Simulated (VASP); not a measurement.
```yaml
crystal:
  lattice:
    - [0.00000, 2.02774, 2.02774]
    - [2.02774, 0.00000, 2.02774]
    - [2.02774, 2.02774, 0.00000]
  atoms:
    - { symbol: Li, position: [0.00000, 0.00000, 0.00000] }
    - { symbol: F, position: [0.50000, 0.50000, 0.50000] }
```

The numbers are results of PBE GGA, VASP's PBE PAW potentials (set 64) (plane waves; VASP), not measurements. Run with 600 eV cut-off, 14×14×14 Γ-centred mesh, Gaussian smearing of 0.050 eV, potentials Li_sv F.

Each row applies one change to this cell, which was relaxed at other settings and keeps the small stress of the first row; at a fixed cut-off the stress holds a Pulay part, so it need not integrate to ΔE exactly. Stress is in GPa, positive when the cell is compressed; gaps are those on the k-mesh, and 0.00 means metallic.

| change | ΔE (meV/atom) | σxx | σyy | σzz | largest shear component, with its sign (GPa) | gap (eV) |
|---|---|---|---|---|---|---|
| none | 0.0 | -0.15 | -0.15 | -0.15 | 0.00 | 8.91 |
| shear strain γ_xy = +0.5 % | 0.0 | -0.15 | -0.15 | -0.15 | -0.30 | 8.90 |
| shear strain γ_xy = -0.5 % | 0.0 | -0.15 | -0.15 | -0.15 | 0.30 | 8.90 |
| shear strain γ_xy = +1.0 % | 0.2 | -0.14 | -0.14 | -0.15 | -0.61 | 8.88 |
| shear strain γ_xy = -1.0 % | 0.2 | -0.14 | -0.14 | -0.15 | 0.61 | 8.88 |
| shear strain γ_xy = +1.5 % | 0.4 | -0.14 | -0.14 | -0.16 | -0.91 | 8.87 |
| shear strain γ_xy = -1.5 % | 0.4 | -0.14 | -0.14 | -0.16 | 0.91 | 8.87 |
| shear strain γ_xy = +2.0 % | 0.6 | -0.13 | -0.13 | -0.17 | -1.22 | 8.86 |
| shear strain γ_xy = -2.0 % | 0.6 | -0.13 | -0.13 | -0.17 | 1.22 | 8.86 |
| shear strain γ_xy = +2.5 % | 1.0 | -0.11 | -0.11 | -0.18 | -1.52 | 8.84 |
| shear strain γ_xy = -2.5 % | 1.0 | -0.11 | -0.11 | -0.18 | 1.52 | 8.84 |
| shear strain γ_xy = +3.0 % | 1.4 | -0.10 | -0.10 | -0.19 | -1.83 | 8.83 |
| shear strain γ_xy = -3.0 % | 1.4 | -0.10 | -0.10 | -0.19 | 1.83 | 8.83 |

Failed runs are left out, and for metals the shear rows, which the mesh's noise covers.

The compound is LiF in the rock salt structure.
